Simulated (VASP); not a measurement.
# NiTe2: structure and properties in VASP, part 4 of 11

What structure and properties does PBEsol + U give NiTe2, and how near are they to the measured ones? The start is a cell from a database of measured crystal structures.

VASP 6.6.1, plane waves and PAW; the level of theory is named at each step.

Still holding for the runs below: The k-mesh is coarse for a metal. A U on the itinerant d states of such a compound is hard to justify; it moves the bands at the Fermi level.

So far. Step 4 (Magnetic order: antiferromagnetic, q = (1/2, 1/2, 1/2)): The energy lies +9.0 meV an atom from the first pattern, a difference of sampling, since both runs hold the same state. The moments fall under 0.1 μB, and the mesh shows no gap.

The database entry behind the starting cell is an old determination (1938), so it need not match the best structure at ambient conditions.

### Step 5. Magnetic order: antiferromagnetic, q = (1/2, 1/2, 0)

Level of this step: PBEsol, DFT+U (Ni d 5 eV), spin-polarised from an antiferromagnetic start; plane waves and PAW (Ni, Te) (VASP).

Next, a pattern with opposite moments, which needs a doubled cell; q is given in the reciprocal vectors of the primitive cell.

Input file INCAR:

```
SYSTEM = NiTe2
PREC = Accurate
ENCUT = 400
EDIFF = 1E-06
NELM = 100
ISMEAR = 0
SIGMA = 0.05
LREAL = .FALSE.
ALGO = Normal
GGA = PS
NBANDS = 31
ISPIN = 2
MAGMOM = 1 -1 0 0 0 0
LDAU = .TRUE.
LDAUTYPE = 2
LDAUL = 2 -1
LDAUU = 5 0
LDAUJ = 0 0
LDAUPRINT = 1
LASPH = .TRUE.
LMAXMIX = 4
LORBIT = 11
LWAVE = .FALSE.
LCHARG = .FALSE.
KPAR = 8
ISIF = 2
```

Input file POSCAR:

```
NiTe2
1.0
    7.7380000000      0.0000000000      0.0000000000
    1.9345000000      3.3506522872      0.0000000000
    0.0000000000      0.0000000000      5.3080000000
Ni Te
2 4
Direct
    0.0000000000      0.0000000000      0.0000000000
    0.5000000000      0.0000000000      0.0000000000
    0.8333333333      0.6666666667      0.2500000000
    0.3333333333      0.6666666667      0.2500000000
    0.1666666667      0.3333333333      0.7500000000
    0.6666666667      0.3333333333      0.7500000000
```

Input file KPOINTS:

```
Automatic mesh
0
Gamma
7 7 4
0 0 0
```

PAW data sets: Ni and Te (PBE family, release 64).

The run is started by

```sh
> mpirun -np 8 vasp_std
```

What it wrote:

```text
[... set-up lines as in an earlier step ...]
 entering main loop
       N       E                     dE             d eps       ncg     rms          rms(c)
DAV:   1     0.253107355417E+03    0.25311E+03   -0.15110E+04  7440   0.108E+03
DAV:   2    -0.759111352359E+00   -0.25387E+03   -0.24352E+03  8077   0.261E+02
DAV:   3    -0.215588338680E+02   -0.20800E+02   -0.20287E+02  8779   0.898E+01
DAV:   4    -0.221374099040E+02   -0.57858E+00   -0.57701E+00  9028   0.150E+01
DAV:   5    -0.221548950260E+02   -0.17485E-01   -0.17484E-01  9758   0.271E+00    0.163E+01
DAV:   6    -0.230156245221E+02   -0.86073E+00   -0.10467E+01  8224   0.531E+01    0.130E+01
DAV:   7    -0.220618353796E+02    0.95379E+00   -0.63196E+00  8787   0.525E+01    0.737E+00
DAV:   8    -0.219394213249E+02    0.12241E+00   -0.13449E+00  9832   0.154E+01    0.217E+00
DAV:   9    -0.219660394155E+02   -0.26618E-01   -0.12930E-01  9891   0.353E+00    0.142E+00
DAV:  10    -0.219677154752E+02   -0.16761E-02   -0.16814E-02 11154   0.142E+00    0.666E-01
DAV:  11    -0.219683542555E+02   -0.63878E-03   -0.77229E-03 10405   0.745E-01    0.178E-01
DAV:  12    -0.219684817905E+02   -0.12754E-03   -0.12092E-03  9705   0.313E-01    0.111E-01
DAV:  13    -0.219685236421E+02   -0.41852E-04   -0.15237E-04 10401   0.114E-01    0.614E-02
DAV:  14    -0.219686002678E+02   -0.76626E-04   -0.32352E-04 12429   0.263E-01    0.281E-02
DAV:  15    -0.219686212548E+02   -0.20987E-04   -0.11661E-04 11657   0.110E-01    0.191E-02
DAV:  16    -0.219686328996E+02   -0.11645E-04   -0.37380E-05 10263   0.853E-02    0.163E-02
DAV:  17    -0.219686499783E+02   -0.17079E-04   -0.58262E-04 12433   0.360E-01    0.222E-02
DAV:  18    -0.219686613149E+02   -0.11337E-04   -0.67023E-05 10221   0.848E-02    0.122E-02
DAV:  19    -0.219686638756E+02   -0.25607E-05   -0.87690E-06  5605   0.476E-02    0.915E-03
DAV:  20    -0.219686676344E+02   -0.37588E-05   -0.11148E-04 10866   0.156E-01    0.513E-03
DAV:  21    -0.219686711405E+02   -0.35061E-05   -0.52351E-05 11624   0.782E-02    0.383E-03
DAV:  22    -0.219686717235E+02   -0.58297E-06   -0.15449E-05  7085   0.584E-02    0.209E-03
DAV:  23    -0.219686721658E+02   -0.44226E-06   -0.27884E-06  5129   0.253E-02
   1 F= -.21968672E+02 E0= -.21967340E+02  d E =-.266461E-02  mag=     0.0000
```

The job ended after 2.3 min (8 MPI ranks of Intel Xeon Platinum 8175M at 2.50GHz (Skylake/Cascade Lake), shared host; peak memory 3.4 GiB).

Parts of OUTCAR (step 5):

```text
   k-points           NKPTS =     60   k-points in BZ     NKDIM =     60   number of bands    NBANDS=     31

   ENCUT  =  400.0 eV  29.40 Ry    5.42 a.u.  12.62  6.31  8.66*2*pi/ulx,y,z

   NELECT =      44.0000    total number of electrons

atom =   1  type =  1  l = 2

 onsite density matrix

spin component  1

  0.8758  0.0001 -0.0005  0.0799 -0.0004
  0.0001  0.8227 -0.0005  0.0005  0.0800
 -0.0005 -0.0005  0.9301  0.0009  0.0003
  0.0799  0.0005  0.0009  0.8221  0.0001
 -0.0004  0.0800  0.0003  0.0001  0.8753

spin component  2

  0.8756  0.0001 -0.0005  0.0801 -0.0004
  0.0001  0.8224 -0.0005  0.0006  0.0802
 -0.0005 -0.0005  0.9301  0.0009  0.0003
  0.0801  0.0006  0.0009  0.8218  0.0001
 -0.0004  0.0802  0.0003  0.0001  0.8751

 occupancies and eigenvectors

  o =  0.7641  v =  0.0000  0.0000  0.0000  0.0000  0.0000 -0.5043 -0.4065 -0.0070  0.7040  0.2911      0.0000  0.0000  0.0000  0.0000  0.0000  0.0000  0.0000  0.0000  0.0000  0.0000
  o =  0.7645  v =  0.0000  0.0000  0.0000  0.0000  0.0000  0.2939 -0.7006  0.0000 -0.4045  0.5090      0.0000  0.0000  0.0000  0.0000  0.0000  0.0000  0.0000  0.0000  0.0000  0.0000
  o =  0.7646  v = -0.5043 -0.4065 -0.0071  0.7040  0.2912  0.0000  0.0000  0.0000  0.0000  0.0000      0.0000  0.0000  0.0000  0.0000  0.0000  0.0000  0.0000  0.0000  0.0000  0.0000
  o =  0.7648  v =  0.2939 -0.7006  0.0000 -0.4045  0.5090  0.0000  0.0000  0.0000  0.0000  0.0000      0.0000  0.0000  0.0000  0.0000  0.0000  0.0000  0.0000  0.0000  0.0000  0.0000
  o =  0.9301  v =  0.0000  0.0000  0.0000  0.0000  0.0000 -0.0428  0.0134  0.9984 -0.0232  0.0247      0.0000  0.0000  0.0000  0.0000  0.0000  0.0000  0.0000  0.0000  0.0000  0.0000
  o =  0.9301  v = -0.0425  0.0132  0.9984 -0.0229  0.0245  0.0000  0.0000  0.0000  0.0000  0.0000      0.0000  0.0000  0.0000  0.0000  0.0000  0.0000  0.0000  0.0000  0.0000  0.0000
  o =  0.9331  v =  0.0000  0.0000  0.0000  0.0000  0.0000  0.7028 -0.2909  0.0558  0.5038 -0.4057      0.0000  0.0000  0.0000  0.0000  0.0000  0.0000  0.0000  0.0000  0.0000  0.0000
  o =  0.9332  v =  0.7028 -0.2909  0.0553  0.5038 -0.4057  0.0000  0.0000  0.0000  0.0000  0.0000      0.0000  0.0000  0.0000  0.0000  0.0000  0.0000  0.0000  0.0000  0.0000  0.0000
  o =  0.9332  v =  0.0000  0.0000  0.0000  0.0000  0.0000  0.4045  0.5090  0.0000  0.2939  0.7006      0.0000  0.0000  0.0000  0.0000  0.0000  0.0000  0.0000  0.0000  0.0000  0.0000
  o =  0.9332  v =  0.4045  0.5090  0.0000  0.2939  0.7006  0.0000  0.0000  0.0000  0.0000  0.0000      0.0000  0.0000  0.0000  0.0000  0.0000  0.0000  0.0000  0.0000  0.0000  0.0000

atom =   2  type =  1  l = 2

 onsite density matrix

spin component  1

spin component  2

 occupancies and eigenvectors

  o =  0.7641  v = -0.5043 -0.4065 -0.0070  0.7040  0.2911  0.0000  0.0000  0.0000  0.0000  0.0000      0.0000  0.0000  0.0000  0.0000  0.0000  0.0000  0.0000  0.0000  0.0000  0.0000
  o =  0.7645  v =  0.2939 -0.7006  0.0000 -0.4045  0.5090  0.0000  0.0000  0.0000  0.0000  0.0000      0.0000  0.0000  0.0000  0.0000  0.0000  0.0000  0.0000  0.0000  0.0000  0.0000
  o =  0.7646  v =  0.0000  0.0000  0.0000  0.0000  0.0000 -0.5043 -0.4065 -0.0071  0.7040  0.2912      0.0000  0.0000  0.0000  0.0000  0.0000  0.0000  0.0000  0.0000  0.0000  0.0000
  o =  0.7648  v =  0.0000  0.0000  0.0000  0.0000  0.0000  0.2939 -0.7006  0.0000 -0.4045  0.5090      0.0000  0.0000  0.0000  0.0000  0.0000  0.0000  0.0000  0.0000  0.0000  0.0000
  o =  0.9301  v = -0.0428  0.0134  0.9984 -0.0232  0.0247  0.0000  0.0000  0.0000  0.0000  0.0000      0.0000  0.0000  0.0000  0.0000  0.0000  0.0000  0.0000  0.0000  0.0000  0.0000
  o =  0.9301  v =  0.0000  0.0000  0.0000  0.0000  0.0000 -0.0425  0.0132  0.9984 -0.0229  0.0245      0.0000  0.0000  0.0000  0.0000  0.0000  0.0000  0.0000  0.0000  0.0000  0.0000
  o =  0.9331  v =  0.7028 -0.2909  0.0558  0.5038 -0.4057  0.0000  0.0000  0.0000  0.0000  0.0000      0.0000  0.0000  0.0000  0.0000  0.0000  0.0000  0.0000  0.0000  0.0000  0.0000
  o =  0.9332  v =  0.0000  0.0000  0.0000  0.0000  0.0000  0.7028 -0.2909  0.0553  0.5038 -0.4057      0.0000  0.0000  0.0000  0.0000  0.0000  0.0000  0.0000  0.0000  0.0000  0.0000
  o =  0.9332  v =  0.4045  0.5090  0.0000  0.2939  0.7006  0.0000  0.0000  0.0000  0.0000  0.0000      0.0000  0.0000  0.0000  0.0000  0.0000  0.0000  0.0000  0.0000  0.0000  0.0000
  o =  0.9332  v =  0.0000  0.0000  0.0000  0.0000  0.0000  0.4045  0.5090  0.0000  0.2939  0.7006      0.0000  0.0000  0.0000  0.0000  0.0000  0.0000  0.0000  0.0000  0.0000  0.0000

 E-fermi :   7.6905

 spin component 1
 k-point     1 :       0.0000    0.0000    0.0000
  band No.  band energies     occupation
    ...
     16       4.9712      1.00000
     17       4.9965      1.00000
     18       5.2883      1.00000
     19       5.6310      1.00000
     20       7.6068      0.99102
     21       8.1434      0.00000
     22       8.1476      0.00000
     23       8.5855      0.00000
     24       8.5869      0.00000
     25       9.6887      0.00000
    ...

 k-point     2 :       0.1429   -0.0000    0.0000
  band No.  band energies     occupation
    ...
     16       5.0869      1.00000
     17       5.2745      1.00000
     18       5.2816      1.00000
     19       5.7800      1.00000
     20       7.4847      1.00000
     21       7.7485      0.05051
     22       7.7713      0.01113
     23       8.5537      0.00000
     24       8.9115      0.00000
     25       9.6857      0.00000
    ...

  Total       -4.8424750     -4.8473101     -4.6747583     -0.0041873      0.0366904     -0.0635497
  in kB      -56.3753137    -56.4316024    -54.4227828     -0.0487474      0.4271439     -0.7398350
  external PRESSURE =     -55.7432330 kB  Pullay stress =       0.0000000 kB

 POSITION                                       TOTAL-FORCE (eV/Angst)
 -----------------------------------------------------------------------------------
      0.00000      0.00000      0.00000         0.000000     -0.000000      0.000000
      3.86900      0.00000      0.00000         0.000000     -0.000000      0.000000
      7.73800      2.23377      1.32700        -0.019534      0.011278     -0.459676
      3.86900      2.23377      1.32700        -0.019534      0.011278     -0.459676
      1.93450      1.11688      3.98100         0.019534     -0.011278      0.459676
      5.80350      1.11688      3.98100         0.019534     -0.011278      0.459676
 -----------------------------------------------------------------------------------
    total drift:                                0.000000     -0.000000     -0.000000

  FREE ENERGIE OF THE ION-ELECTRON SYSTEM (eV)
  ---------------------------------------------------
  free  energy   TOTEN  =       -21.9686721658 eV

  energy  without entropy=      -21.9660075574  energy(sigma->0) =      -21.96733986

 magnetization (x)
# of ion       s       p       d       tot
------------------------------------------
    1       -0.000  -0.000   0.001   0.001
    2        0.000   0.000  -0.001  -0.001
    3       -0.000  -0.000  -0.000  -0.000
    4        0.000   0.000   0.000   0.000
    5       -0.000  -0.000  -0.000  -0.000
    6        0.000   0.000   0.000   0.000
--------------------------------------------------
tot          0.000   0.000   0.000   0.000

[... 1 part as in an earlier step ...]

[... 14 further parts left out ...]
```

This step gave:

```yaml
scf_cycles: 23
irreducible_k_points: 60
free_energy_toten: -21.97 eV
energy_at_zero_smearing: -21.97 eV
fermi_energy: 7.691 eV
pressure: -5.574 GPa
```

Force by atom:

| atom | x (eV/Å) | y (eV/Å) | z (eV/Å) | size |
| --- | --- | --- | --- | --- |
| Ni1 | 0.000 | 0.000 | 0.000 | 0.000 |
| Ni2 | 0.000 | 0.000 | 0.000 | 0.000 |
| Te3 | -0.020 | 0.011 | -0.460 | 0.460 |
| Te4 | -0.020 | 0.011 | -0.460 | 0.460 |
| Te5 | 0.020 | -0.011 | 0.460 | 0.460 |
| Te6 | 0.020 | -0.011 | 0.460 | 0.460 |

The energy lies +6.0 meV an atom from the first pattern, a difference of sampling, since both runs hold the same state. The moments fall under 0.1 μB, and the mesh shows no gap.

### Step 6. The orders side by side

This step: collinear orders at PBEsol, DFT+U (Ni d 5 eV); plane waves and PAW (VASP 6.6.1).

This step runs nothing: it gathers the runs above.

Patterns, by row:

| start | atoms | energy less that of the first (meV/atom) | largest site moment (μB) | end state |
| --- | --- | --- | --- | --- |
| ferromagnetic | 3 | 0 | 0 | non-magnetic |
| antiferromagnetic, q = (0, 0, 1/2) | 6 | 0 | 0 | non-magnetic |
| antiferromagnetic, q = (1/2, 1/2, 1/2) | 6 | 9 | 0.01 | non-magnetic |
| antiferromagnetic, q = (1/2, 1/2, 0) | 6 | 6 | 0 | non-magnetic |

All patterns lost their moments. Runs that ended non-magnetic differ by up to 9.0 meV an atom among themselves, which is the error from the unlike meshes of the cells. The session goes on with moments started at or near zero.

(Continued in part 5 of 11.)

[Lines on the potential files, build, host, timing and source positions are cut from VASP's logs without a mark.]

[Logs are printed without paths, hosts, clocks, repeated set-up lines and the standing remarks that a program may print on its own settings, such as how far it seeks lower states.]

[Hosts, paths, dates, database ids (printed as entryN), source tags and the programs' standing remarks are cut or masked in the printed files.]

[A measured line is paired with the nearest computed mode of its activity, which favours agreement.]

[In band tables of VASP the shares of atoms and orbitals are scaled to a sum of 1 inside the atoms' spheres.]
